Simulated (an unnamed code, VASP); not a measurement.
## GeCl2 in two plane-wave programs

Aim: how closely do two programs agree when they are given the same cell, functional and k mesh? The cell is generated by rule, not measured, and may not be a known phase. The cell is taken from a series of runs on this material, whose earlier steps may have relaxed, scaled, displaced or heated it; both programs get it as it stands.

Main program and level: unnamed code; plane waves, with VASP 6.6.1 beside it; PBEsol.

The structure was built from a prototype and need not be the compound's stable phase.

**1. The structure**

Symmetry: P-6m2, No. 187, hexagonal system. The conventional cell has a = 3.702 Å, b = 3.702 Å, c = 7.364 Å, α = 90.00°, β = 90.00°, γ = 120.00°. Ge has 6 Cl at 2.69 Å nearest. Cl has 3 Ge at 2.69 Å nearest. Farther neighbours and most contacts between anions are not listed.

Structure file:

```cif
data_structure
_symmetry_space_group_name_H-M 'P-6m2'
_symmetry_Int_Tables_number 187
_cell_length_a 3.7024
_cell_length_b 3.7024
_cell_length_c 7.3641
_cell_angle_alpha 90.000
_cell_angle_beta 90.000
_cell_angle_gamma 120.000
_cell_volume 87.42
loop_
_atom_site_label
_atom_site_type_symbol
_atom_site_symmetry_multiplicity
_atom_site_Wyckoff_symbol
_atom_site_fract_x
_atom_site_fract_y
_atom_site_fract_z
_atom_site_occupancy
Ge1 Ge 1 a 0.00000 0.00000 0.00000 1
Cl1 Cl 2 h 0.33333 0.66667 0.22155 1
```

**2. The unnamed code: zone-centre phonons, PBEsol**

The unnamed code runs on its default PAW (the set named soft_2) files.

Second derivatives magnify differences that forces hide, and they need a tight electronic threshold.

File input.yaml:

```yaml
crystal:
  lattice:
    - [3.7024191924, 3.0466e-06, 0.0]
    - [-1.8512122346, 3.2063875528, 0.0]
    - [0.0, 0.0, 7.3641441205]
  atoms:
    - { symbol: Ge, position: [0.0, 0.0, 0.0] }
    - { symbol: Cl, position: [0.3333333333, 0.6666666667, 0.2215511857] }
    - { symbol: Cl, position: [0.3333333333, 0.6666666667, 0.7784488143] }
kpoints:
  mp_grid: { grid: [6, 6, 4] }
hamiltonian:
  xc: pbesol
scf:
  occupations: { method: fixed }
output:
  eigenvalues: true
phonons:
  method: dfpt
  qmesh: [3, 3, 1]
  temperatures: { t_max: 1000, t_step: 50 }
  qpath:
    path:
      - [[0.0, 0.0, 0.0], [0.5, 0.0, 0.0], [0.33333333, 0.33333333, 0.0], [0.0, 0.0, 0.0], [0.0, 0.0, 0.5], [0.5, 0.0, 0.5], [0.33333333, 0.33333333, 0.5], [0.0, 0.0, 0.5]]
      - [[0.5, 0.0, 0.5], [0.5, 0.0, 0.0]]
      - [[0.33333333, 0.33333333, 0.5], [0.33333333, 0.33333333, 0.0]]
    npoints: 10
  non_analytic_term:
    high_frequency_dielectric_tensor: [[4.6112, 0.0, 0.0], [0.0, 4.6112, 0.0], [0.0, 0.0, 2.7411]]
    born_effective_charges:
      - { species: Ge, tensor: [[3.5502, 0.0, 0.0], [0.0, 3.5502, 0.0], [0.0, 0.0, 1.334]] }
      - { species: Cl, tensor: [[-1.7751, 0.0, 0.0], [0.0, -1.7751, 0.0], [0.0, 0.0, -0.667]] }
      - { species: Cl, tensor: [[-1.7751, 0.0, 0.0], [0.0, -1.7751, 0.0], [0.0, 0.0, -0.667]] }
    source: "zone-centre run at this cell"
```

On the command line:

```console
$ dft run input.yaml --threads 4 --pin off --max-ram 7168MiB --backend cpu --events-out ev --progress --plain --runs-dir out
```

Numbers of over 12 decimals in the logs are rounded to 6 here.

The log of the run:

```text
Warning: phonons: the dynamical matrix that this run interpolates holds no multipole term above the dipole-dipole one, and a site of this crystal is no centre of inversion, so its interpolated transverse optical and acoustic branches and sound speeds can stay off near Gamma, and the density of states and the thermodynamics with them. What a run solves at a wave vector of phonons.qpoints, Gamma apart, where the deck admits one, is free of this, and under fd what a larger phonons.supercell samples
Engine: dft, aarch64-unknown-linux-gnu
Pseudopotentials: kind: paw
Pseudopotential: Ge, paw, valence charge 14, recommended cutoff 420 eV (normal), Ge.paw
Pseudopotential: Cl, paw, valence charge 7, recommended cutoff 420 eV (normal), Cl.paw
Functional definition: PBEsol
  exchange = pbesol_x
  correlation = pbesol_c
Crystal: 3 atoms, lattice volume = 87.423 Å³
Basis set: ecut = 420 eV, 1741 PW (Γ), exchange–correlation on 50×50×100 points (8 copies of the dense FFT grid, shifted against one another)
Bands: 18, of which v1, the nominal top of the filled ones, is band 14 counted from 1 (13 counted from 0)
Symmetry: 12 space group operations
k-points: 21 of 144 (time reversal used)
Non-local potential: Ge, projectors of the file, l = 0: 2, l = 1: 2, l = 2: 3, l = 3: 1
Non-local potential: Cl, projectors of the file, l = 0: 2, l = 1: 2, l = 2: 2
PAW form: soft (Blöchl's): semilocal exchange-correlation on the pseudo side does not see the compensation charge
PAW frozen core: Ge, regenerated for the run's functional, and the local potential with it (the file was generated under x = pbe(κ = 0.804, μ = 0.219515), c = pbe(β = 0.066725))
PAW frozen core: Cl, regenerated for the run's functional, and the local potential with it (the file was generated under x = pbe(κ = 0.804, μ = 0.219515), c = pbe(β = 0.066725))
PAW one-centre angular grid: Ge, 590 points (default); XC on 64 Gauss nodes
PAW one-centre angular grid: Cl, 110 points (default); XC on 64 Gauss nodes
Initial density: superposition of atomic densities (neutral atoms: chi_scale 0, normalization atom), corrected by the library's trained network
Initial wavefunctions: pseudopotential atomic-orbital guess
Functional: x = pbesol(κ = 0.804, μ = 0.123457), c = pbesol(β = 0.046)
SCF iter   1: F=—  HF=-6377.035844 eV  |F-HF|=—  |Δ(HF+E_count)|=         —  Δρ=4.29e-3  dr2=2.35e-2  ethr=1.77e-3  ⟨swp⟩=4.4  Hψ=1597  notcnv=0  defer=26
preconditioner: auto → Resta (q_TF=auto, 2.257 Å⁻¹)  ε∞=3.7  [insulator: Δε(μ)=2.575 eV  Ē_g=10.345 eV  n_scr=22 (ndim 8)  ℏωp=16.8 eV  f_vac=0.219  ε∞_Penn≈3.7]
SCF iter   2: F=—  HF=-6377.028813 eV  |F-HF|=—  |Δ(HF+E_count)|=   7.03e-3  Δρ=1.57e-3  dr2=2.68e-3  ethr=8.39e-5  ⟨swp⟩=2.7  Hψ=734  notcnv=0  defer=38
SCF iter   3: F=—  HF=-6377.028208 eV  |F-HF|=—  |Δ(HF+E_count)|=   6.05e-4  Δρ=5.71e-4  dr2=4.66e-4  ethr=9.58e-6  ⟨swp⟩=2.9  Hψ=701  notcnv=0  defer=39
SCF iter   4: F=—  HF=-6377.028246 eV  |F-HF|=—  |Δ(HF+E_count)|=   3.81e-5  Δρ=2.20e-4  dr2=6.98e-5  ethr=1.66e-6  ⟨swp⟩=2.0  Hψ=708  notcnv=0  defer=38
SCF iter   5: F=—  HF=-6377.028247 eV  |F-HF|=—  |Δ(HF+E_count)|=   1.13e-6  Δρ=8.62e-5  dr2=1.09e-5  ethr=2.49e-7  ⟨swp⟩=2.0  Hψ=675  notcnv=0  defer=21
SCF iter   6: F=—  HF=-6377.028267 eV  |F-HF|=—  |Δ(HF+E_count)|=   2.01e-5  Δρ=1.95e-5  dr2=4.42e-7  ethr=3.89e-8  ⟨swp⟩=2.0  Hψ=514  notcnv=0  defer=21
SCF iter   7: F=—  HF=-6377.028267 eV  |F-HF|=—  |Δ(HF+E_count)|=   1.08e-7  Δρ=4.07e-6  dr2=1.88e-8  ethr=1.58e-9  ⟨swp⟩=2.0  Hψ=516  notcnv=0  defer=7
SCF iter   8: F=—  HF=-6377.028267 eV  |F-HF|=—  |Δ(HF+E_count)|=   9.25e-8  Δρ=7.21e-7  dr2=4.43e-10  ethr=6.72e-11  ⟨swp⟩=2.4  Hψ=620  notcnv=0  defer=13
SCF iter   9: F=—  HF=-6377.028267 eV  |F-HF|=—  |Δ(HF+E_count)|=   2.24e-9  Δρ=1.30e-7  dr2=1.49e-11  ethr=1.58e-12  ⟨swp⟩=2.2  Hψ=637  notcnv=0  defer=14
SCF iter  10: F=-6377.028267 eV  HF=-6377.028267 eV  |F-HF|=9.09e-13  |Δ(HF+E_count)|=  3.55e-11  Δρ=2.53e-8  dr2=8.94e-13  ethr=1.00e-12  ⟨swp⟩=8.5  Hψ=2001  notcnv=0
SCF 1 converged in 10 iterations: F = -6377.028267 eV  dr2 = 8.94e-13
  greatest PAW one-centre occupation: 0.999 electrons in one spin orbital (limit 2), on the Ge atom at site 0 (counted from 0), in its partial waves of l = 2
NSCF: frozen V_eff on 21 k-points
NSCF: frozen V_eff on 76 k-points
DFPT response loops at q = (0, 0, 0) (fractional): preconditioner auto → none (the input reference at scf.mixing.eps_inf says where Resta's filter doesn't serve); β = 0.50; Broyden in place of MSR1
NSCF: frozen V_eff on 288 k-points
DFPT response loops at q = (0, 0.333333, 0) (fractional): mixed as the last ones told, above
NSCF: frozen V_eff on 288 k-points
DFPT response loops at q = (0.333333, 0.333333, 0) (fractional): mixed as the last ones told, above
WARN: phonons: 4 modes above zero would be rigid motions if what is in doubt were free, and are counted in the zero-point energy, free energy, entropy and heat capacity. With what each adds to F at 1000 K, by the weight of its row in the mesh: 0.72 cm⁻¹ (-0.000 eV; rigid weight 1.000, of which rotation 0.000), 1.35 cm⁻¹ (-0.000 eV; rigid weight 1.000, of which rotation 0.000), 1.82 cm⁻¹ (-0.000 eV; rigid weight 1.000 [...]
SCF converged after 10 iterations
Free energy (F): -6377.028267 eV
Harris-Foulkes:  -6377.028267 eV  (|F-HF|=9.09e-13)
Internal energy: -6377.028267 eV  (E = F + TS)
E sigma→0 (E₀):  -6377.028267 eV
Fermi energy:    1.835491 eV
--- Per-component energies (eV) ---
  E_band       = -283.314696
  E_kinetic    = 428.500591
  E_local      = -4088.822639  (includes V_loc(G=0)·N_el)
  E_nonlocal   = 470.968486
  E_hartree    = 1751.709953
  E_xc         = -285.365080
  E_vxc        = -305.033092  (∫ρ·V_xc dr)
  E_paw        = -3254.182446  (= ΣΔE_a)
  E_vpaw       = -292.348427  (= ΣTr[D̂ρ^β])
  E_aug_tail   = 0.000505  (compensation charges beyond the density's cutoff)
  E_ewald      = -1400.912437
  E_core_change = 1.074800  (= ΣΔE_core)
  E_smearing   = -0.000000  (= −TS)
  E_closure    = 0.000000  (closes the sum)
  Σ components = -6377.028267   (vs F -6377.028267, Δ=0.00e0)
--- Band table (eV; the first three rows and the last of 21) ---
  k-point 0: bands = [... 10 lower, 0.1356, 0.6820, 0.6820, 1.0346, 5.3262, 6.1293, 6.1293, 9.1670]
  k-point 1: bands = [... 10 lower, 0.1426, 0.6729, 0.6729, 1.2173, 5.2140, 6.1340, 6.1340, 9.5165]
  k-point 2: bands = [... 10 lower, 0.1498, 0.6636, 0.6636, 1.3605, 5.1091, 6.1387, 6.1387, 9.9383]
  k-point 20: bands = [... 10 lower, -1.5765, -0.7207, 0.4727, 1.6502, 4.6091, 6.9811, 6.9964, 11.2987]
--- Phonons (Γ-DFPT): 4 representative perturbations + reference (Σ response iterations 14) ---
  ASR residual: 2.062e-4 → 0.000e0 eV/Å²; symmetrization residual: 3.394e-6 eV/Å²
  ASR residual per site (eV/Å²): 4.39e-5 2.06e-4 2.06e-4
  Γ frequencies (cm⁻¹): 0.00 0.00 0.00 82.32 82.32 103.29 103.29 231.67 266.12
--- Phonons (arbitrary-q DFPT): 3 irreducible q on the 3×3×1 mesh ---
  q = [0.0000, 0.0000, 0.0000] (star 1, of the zone-centre solve; hermiticity 6.31e-7, symmetrization 1.82e-7): -0.00 -0.00 -0.00 82.32 82.32 103.29 103.29 231.67 266.12
  q = [0.0000, 0.3333, 0.0000] (star 6, 6 solved perturbations in 651 linear systems a pass and spin channel, the states on 144 of 144 k-point pairs; hermiticity 7.57e-7, symmetrization 7.74e-7): -43.62 12.61 65.70 77.10 109.61 119.27 196.94 198.54 230.77
  q = [0.3333, 0.3333, 0.0000] (star 2, 4 solved perturbations in 316 linear systems a pass and spin channel, the states on 144 of 144 k-point pairs; hermiticity 1.88e-6, symmetrization 1.41e-6): -116.64 -40.35 58.62 114.79 127.31 150.67 172.72 179.64 220.91
  sum rule: each row above includes the acoustic sum rule's correction from the zone centre's row sums; it moved no ω² by more than (1.26 cm⁻¹)²
  mesh force constants: q→R imaginary residual 0.00e0; ASR residual 2.062e-4 → 0.000e0 eV/Å²; symmetrization residual 1.554e-15 eV/Å²
  interpolated dispersion: 94 rows × 9 modes
  density of states and harmonic sums: on the 21×21×9 q-mesh, interpolated from the force constants of a 3×3×1 supercell (with the dipole–dipole term of supplied tensors)
  largest difference from the sums on the solved wave vectors: F 1.08e-1 eV, S 1.23e-4 and C_V 2.37e-5 eV/K
  zero-point energy: 0.063181 eV/cell   skipped modes (ω ≤ 0): 386, of them read as no rigid motion or as one in doubt: 383 (1.619e0 modes/cell left out, lowest -116.64 cm⁻¹)   rigid motions above zero, counted: 4   left out of the sums: 1.80e-1 of the cell's modes: C_V's classical limit lies that fraction below 3 k_B per atom; for a crystal, a wire or a layer, F and S can be off by more, and a phonons.interpolated_qmesh denser along its periods is the remedy for the sampling
```

It took 53 s on 4 threads of Arm Neoverse V1, shared host.

(Continued in part 2 of 2.)

[Lines on the potential files, build, host, timing and source positions are cut from VASP's logs without a mark.]

[Logs are printed without paths, hosts, clocks, repeated set-up lines and the standing remarks that a program may print on its own settings, such as how far it seeks lower states.]

[Hosts, paths, dates, database ids (printed as entryN), source tags and the programs' standing remarks are cut or masked in the printed files.]

[VASP runs that did not converge can be left out without a line of their own.]
